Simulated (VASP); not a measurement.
# IrRu3 (P-6m2) in VASP: single point with PBE

Aim: the single point of IrRu3 with PBE.

Program: VASP 6.6.1. These are calculated values, not measurements. Logs are shortened: lines on timing, memory, paths and dates and some standing lists are left out, and cuts for length are marked.

### Step 1. The cell of the first run

Symmetry: P-6m2, No. 187, hexagonal system. Conventional cell: a = 2.729 Å, b = 2.729 Å, c = 8.648 Å, α = 90.00°, β = 90.00°, γ = 120.00°. Ru (site symmetry 3m) has 9 Ru at 2.64 to 2.73 Å and 3 Ir at 2.71 Å within 3.5 Å. Ru (site symmetry -6m2) has 12 Ru at 2.64 to 2.73 Å within 3.5 Å. Ir (site symmetry -6m2) has 6 Ru at 2.71 Å and 6 Ir at 2.73 Å within 3.6 Å.

### Step 2. Single point, PBE

Input file INCAR:

```
ALGO = Normal
EDIFF = 1E-6
ENCUT = 500
GGA = PE
GGA_COMPAT = F
ISIF = 2
ISMEAR = 0
LASPH = T
LCHARG = F
LREAL = F
LWAVE = F
NBANDS = 61
NELM = 120
PREC = Accurate
SIGMA = 0.2
```

Input file KPOINTS:

```
k-points
0
Gamma
  8 6 4
```

Input file POSCAR:

```
IrRu3
1.0
    2.7285592552      0.0000000000      0.0000000000
    0.0000000000      4.7260032615      0.0000000000
    0.0000000000      0.0000000000      8.6480658071
Ru Ir
6 2
Direct
    0.0000000000      0.3333333333      0.2549333504
    0.5000000000      0.8333333333      0.2549333504
    0.0000000000      0.3333333333      0.7450666496
    0.5000000000      0.8333333333      0.7450666496
    0.5000000000      0.1666666667      0.5000000000
    1.0000000000      0.6666666667      0.5000000000
    0.5000000000      0.1666666667      0.0000000000
    1.0000000000      0.6666666667      0.0000000000
```

Potentials or basis: VASP PAW PBE potentials, release 64 (Ru_pv, Ir).

The run is started by

```console
$ cat potpaw_PBE.64/Ru_pv/POTCAR potpaw_PBE.64/Ir/POTCAR > POTCAR
$ mpirun -np 1 vasp_std > vasp.out
```

OUTCAR:

```text
EDIFF = 1E-6
   ENCUT = 500
   GGA = PE
   ISIF = 2
   ISMEAR = 0
   LASPH = T
   LREAL = F
   NELM = 120
   PREC = Accurate

 ion  position               nearest neighbor table
   1  0.000  0.333  0.255-   5 2.64   5 2.64   6 2.64   7 2.71   7 2.71   8 2.71   2 2.73   2 2.73
                             2 2.73   2 2.73
   2  0.500  0.833  0.255-   6 2.64   6 2.64   5 2.64   8 2.71   8 2.71   7 2.71   1 2.73   1 2.73
                             1 2.73   1 2.73
   3  0.000  0.333  0.745-   5 2.64   5 2.64   6 2.64   7 2.71   7 2.71   8 2.71   4 2.73   4 2.73
                             4 2.73   4 2.73
   4  0.500  0.833  0.745-   6 2.64   6 2.64   5 2.64   8 2.71   8 2.71   7 2.71   3 2.73   3 2.73
                             3 2.73   3 2.73
   5  0.500  0.167  0.500-   1 2.64   3 2.64   1 2.64   3 2.64   2 2.64   4 2.64   6 2.73   6 2.73
                             6 2.73   6 2.73
   6  0.000  0.667  0.500-   2 2.64   4 2.64   2 2.64   4 2.64   3 2.64   1 2.64   5 2.73   5 2.73
                             5 2.73   5 2.73
   7  0.500  0.167  0.000-   1 2.71   3 2.71   1 2.71   3 2.71   2 2.71   4 2.71   8 2.73   8 2.73
                             8 2.73   8 2.73
   8  0.000  0.667  0.000-   2 2.71   4 2.71   2 2.71   4 2.71   3 2.71   1 2.71   7 2.73   7 2.73
                             7 2.73   7 2.73

  LATTYP: Found a simple orthorhombic cell.
 ALAT       =     2.7285592552
 B/A-ratio  =     1.7320508076
 C/A-ratio  =     3.1694623419

  Lattice vectors:

 A1 = (   2.7285592552,   0.0000000000,   0.0000000000)
 A2 = (   0.0000000000,   4.7260032615,   0.0000000000)
 A3 = (   0.0000000000,   0.0000000000,   8.6480658071)

Analysis of symmetry for initial positions (statically):
=====================================================================
 Subroutine PRICEL returns following result:

  LATTYP: Found a hexagonal cell.
 ALAT       =     2.7285592552
 C/A-ratio  =     3.1694623419

  Lattice vectors:

 A1 = (  -2.7285592552,   0.0000000000,   0.0000000000)
 A2 = (   1.3642796276,  -2.3630016307,   0.0000000000)
 A3 = (   0.0000000000,   0.0000000000,   8.6480658071)

   2 primitive cells build up your supercell.

 Routine SETGRP: Setting up the symmetry group for a
 simple orthorhombic supercell.

 Subroutine GETGRP returns: Found  4 space group operations
 (whereof  4 operations were pure point group operations)
 out of a pool of  8 trial point group operations.

The static configuration has the point symmetry C_2v.

Analysis of symmetry for dynamics (positions and initial velocities):
=====================================================================
 Subroutine PRICEL returns following result:

  LATTYP: Found a hexagonal cell.
 ALAT       =     2.7285592552
 C/A-ratio  =     3.1694623419

  Lattice vectors:

 A1 = (  -2.7285592552,   0.0000000000,   0.0000000000)
 A2 = (   1.3642796276,  -2.3630016307,   0.0000000000)
 A3 = (   0.0000000000,   0.0000000000,   8.6480658071)

   2 primitive cells build up your supercell.

 Routine SETGRP: Setting up the symmetry group for a
 simple orthorhombic supercell.

 Subroutine GETGRP returns: Found  4 space group operations
 (whereof  4 operations were pure point group operations)
 out of a pool of  8 trial point group operations.

The dynamic configuration has the point symmetry C_2v.

 Subroutine INISYM returns: Found  4 space group operations
 (whereof  4 operations are pure point group operations),
 and found     2 'primitive' translations

----------------------------------------------------------------------------------------

                                     Primitive cell

  volume of cell :      55.7592

  direct lattice vectors                    reciprocal lattice vectors
    -2.728559255  0.000000000  0.000000000    -0.366493782 -0.211595284  0.000000000
     1.364279628 -2.363001631  0.000000000     0.000000000 -0.423190567  0.000000000
     0.000000000  0.000000000  8.648065807     0.000000000  0.000000000  0.115632793

  length of vectors
     2.728559255  2.728559255  8.648065807     0.423190567  0.423190567  0.115632793

  position of ions in fractional coordinates (direct lattice)
     0.666666667  0.333333333  0.254933350
     0.666666667  0.333333333  0.745066650
     0.333333333  0.666666667  0.500000000
     0.333333333  0.666666667  0.000000000

  ion indices of the primitive-cell ions
   primitive index   ion index
                 1           1
                 2           3
                 3           6
                 4           8

----------------------------------------------------------------------------------------

 KPOINTS: k-points

Automatic generation of k-mesh.
 Grid dimensions read from file:
 generate k-points for:    8    6    4

 Generating k-lattice:

  Cartesian coordinates                     Fractional coordinates (reciprocal lattice)
     0.045811723  0.000000000  0.000000000     0.125000000  0.000000000  0.000000000
     0.000000000  0.035265881  0.000000000     0.000000000  0.166666667  0.000000000
     0.000000000  0.000000000  0.028908198     0.000000000  0.000000000  0.250000000

  Length of vectors
     0.045811723  0.035265881  0.028908198

  Shift w.r.t. Gamma in fractional coordinates (k-lattice)
     0.000000000  0.000000000  0.000000000

 Subroutine IBZKPT returns following result:
 ===========================================

 Found     60 irreducible k-points:

 Following reciprocal coordinates:
            Coordinates               Weight
  0.000000  0.000000  0.000000      1.000000
  0.125000  0.000000  0.000000      2.000000
  0.250000  0.000000  0.000000      2.000000
  0.375000  0.000000  0.000000      2.000000
  0.500000  0.000000  0.000000      1.000000
  0.000000  0.166667  0.000000      2.000000
[... 16 lines left out ...]
  0.250000  0.000000  0.250000      4.000000
  0.375000  0.000000  0.250000      4.000000
 [... further k-points ...]
   k-points           NKPTS =     60   k-points in BZ     NKDIM =     60   number of bands    NBANDS=     61
   number of dos      NEDOS =    301   number of ions     NIONS =      8
   total plane-waves  NPLWV =  46080
   dimension x,y,z NGX =    20 NGY =   36 NGZ =   64
   dimension x,y,z NGXF=    40 NGYF=   72 NGZF=  128
   ions per type =               6   2
   NGX,Y,Z   is equivalent  to a cutoff of  12.19, 12.66, 12.30 a.u.
   NGXF,Y,Z  is equivalent  to a cutoff of  24.37, 25.33, 24.61 a.u.
 SYSTEM =  unknown system
   PREC   = accura    normal or accurate (medium, high low for compatibility)
   ISTART =      0    job   : 0-new  1-cont  2-samecut
   ICHARG =      2    charge: 1-file 2-atom 10-const
   ISPIN  =      1    spin polarized calculation?
   LNONCOLLINEAR =      F non collinear calculations
   LSORBIT =      F    spin-orbit coupling
   LASPH  =      T    aspherical Exc in radial PAW
   ENCUT  =  500.0 eV  36.75 Ry    6.06 a.u.   4.97  8.62 15.77*2*pi/ulx,y,z
   NELM   =    120;   NELMIN=  2; NELMDL= -5     # of ELM steps
   EDIFF  = 0.1E-05   stopping-criterion for ELM
   LREAL  =      F    real-space projection
   EDIFFG = 0.1E-04   stopping-criterion for IOM
   NSW    =      0    number of steps for IOM
   IBRION =     -1    ionic relax: 0-MD 1-quasi-New 2-CG
   NFREE  =      0    steps in history (QN), initial steepest desc. (CG)
   ISIF   =      2    stress and relaxation
   ISYM   =      2    0-nonsym 1-usesym 2-fastsym
   POTIM  = 0.5000    time-step for ionic-motion
   TEBEG  =    0.0;   TEEND  =   0.0 temperature during run
   PSTRESS=    0.0 pullay stress
   NELECT =     102.0000    total number of electrons
   NUPDOWN=      -1.0000    fix difference up-down
   EMIN   =  10.00;   EMAX   =-10.00  energy-range for DOS
   EFERMI =   0.00;   METHOD = LEGACY
   ISMEAR =     0;   SIGMA  =   0.20  broadening in eV -4-tet -1-fermi 0-gaus
   EFERMI_NEDOS =   21; number of points for ismear=-14 and -15
   IALGO  =     38    algorithm
   IMIX   =      4    mixing-type and parameters
     AMIX     =   0.40;   BMIX     =  1.00
     AMIX_MAG =   1.60;   BMIX_MAG =  1.00
  volume/ion in A,a.u.               =      13.94        94.07
  Fermi-wavevector in a.u.,A,eV,Ry     =   1.589130  3.003020 34.359257  2.525334
  Thomas-Fermi vector in A             =   2.688027
   LORBIT       =      0    0 simple, 1 ext, 2 COOP (PROOUT), +10 PAW based schemes
   GGA     = PE    functional components
   LHFCALC =     F    Hartree Fock is set to
   AEXX    =    0.0000 exact exchange contribution
   IVDW    =     0    specifies the selected vdW correction
   LEPSILON=     F    determine dielectric tensor
   LRPA    =     F    only Hartree local field effects (RPA)
 non-spin polarized calculation
 Gauss-broadening in eV      SIGMA  =   0.20
  energy-cutoff  :      500.00
  volume of cell :      111.52
 maximum number of plane-waves:      2868
 NGX is ok and might be reduce to    20
   NGX =  9   NGY = 17   NGZ = 31

 number of electron     102.0000005 magnetization

 Free energy of the ion-electron system (eV)
  ---------------------------------------------------
  ext. energy  EPLUGINS =         0.00000000
  ---------------------------------------------------
  free energy    TOTEN  =       -73.43780828 eV

  energy without entropy =      -73.31049251  energy(sigma->0) =      -73.37415039

 E-fermi :  12.0185     XC(G=0): -13.9882

 val. band max:       12.0118519959   @ k =   0.1250   0.5000   0.5000
 cond. band min:      12.0461904193   @ k =   0.1250   0.5000   0.0000
 fundamental gap:      0.0343384234
 Fermi energy:        12.0184628057

 k-point     1 :       0.0000    0.0000    0.0000
  band No.  band energies     occupation
      1     -31.6010      2.00000
      2     -31.5816      2.00000
      3     -31.5407      2.00000
      4     -31.3796      2.00000
      5     -31.1864      2.00000
      6     -31.1510      2.00000
[... 53 lines left out ...]
     60      13.4783      0.00000
     61      13.6509      0.00000

 k-point     2 :       0.1250    0.0000    0.0000
  band No.  band energies     occupation
      1     -31.5748      2.00000
      2     -31.5496      2.00000
      3     -31.5094      2.00000
      4     -31.3542      2.00000
      5     -31.1948      2.00000
      6     -31.1382      2.00000
[... 1406 lines left out ...]
      5     -31.3439      2.00000
      6     -31.2019      2.00000
[... 53 lines left out ...]
     60      13.6532      0.00000
     61      15.5460      0.00000

 [... further k-points ...]

------------------------ aborting loop because EDIFF is reached ----------------------------------------

  FORCE on cell =-STRESS in cart. coord.  units (eV):
  Direction    XX          YY          ZZ          XY          YZ          ZX
  --------------------------------------------------------------------------------------
  -------------------------------------------------------------------------------------
  Total        0.0847395      0.1160688      0.2589309      0.0000000      0.0000000      0.0000000
  in kB        1.2174473      1.6675538      3.7200440      0.0000000      0.0000000      0.0000000
  external PRESSURE =       2.2016817 kB  Pullay stress =       0.0000000 kB

 VOLUME and BASIS-vectors are now :
 -----------------------------------------------------------------------------
  energy-cutoff  :      500.00
  volume of cell :      111.52
      direct lattice vectors                 reciprocal lattice vectors
     2.728559255  0.000000000  0.000000000     0.366493782  0.000000000  0.000000000
     0.000000000  4.726003261  0.000000000     0.000000000  0.211595284  0.000000000
     0.000000000  0.000000000  8.648065807     0.000000000  0.000000000  0.115632793

 POSITION                                       TOTAL-FORCE (eV/Angst)
 -----------------------------------------------------------------------------------
      0.00000      1.57533      2.20468        -0.000000     -0.007413      0.031560
      1.36428      3.93834      2.20468         0.000000     -0.007413      0.031560
      0.00000      1.57533      6.44339        -0.000000     -0.007413     -0.031560
      1.36428      3.93834      6.44339        -0.000000     -0.007413     -0.031560
      1.36428      0.78767      4.32403        -0.000000      0.004707      0.000000
      0.00000      3.15067      4.32403        -0.000000      0.004707      0.000000
      1.36428      0.78767      0.00000         0.000000      0.010120     -0.000000
      0.00000      3.15067      0.00000         0.000000      0.010120      0.000000
 -----------------------------------------------------------------------------------
    total drift:                               -0.000000      0.000030      0.000000

  FREE ENERGIE OF THE ION-ELECTRON SYSTEM (eV)
  ---------------------------------------------------
  free  energy   TOTEN  =       -73.4378082808 eV

  energy  without entropy=      -73.3104925069  energy(sigma->0) =      -73.37415039
```

Wall time 4.5 min (1 thread of Oxide Virtual Turin-like, shared host); peak memory 0.37 GiB.

Results:

```yaml
Free_energy: -73.4378 eV
Pressure: 0.2 GPa
Largest_force: 0.032 eV/Å
Band_gap_on_the_k_mesh: zero (bands 51 and 52 overlap by 2.26 eV)
```

Forces on the atoms (eV/Å):
```
Ru   0.000 -0.007  0.032
Ru   0.000 -0.007  0.032
Ru   0.000 -0.007 -0.032
Ru   0.000 -0.007 -0.032
Ru   0.000  0.005  0.000
Ru   0.000  0.005  0.000
Ir   0.000  0.010  0.000
Ir   0.000  0.010  0.000
```

Stress tensor (GPa, compression positive):
```
0.12 0.00 0.00
0.00 0.17 0.00
0.00 0.00 0.37
```

Caveat: spin-orbit coupling is left out, which moves the levels of the heavy elements.

The gap in the log of VASP goes by the Fermi energy; the results here count the filled bands.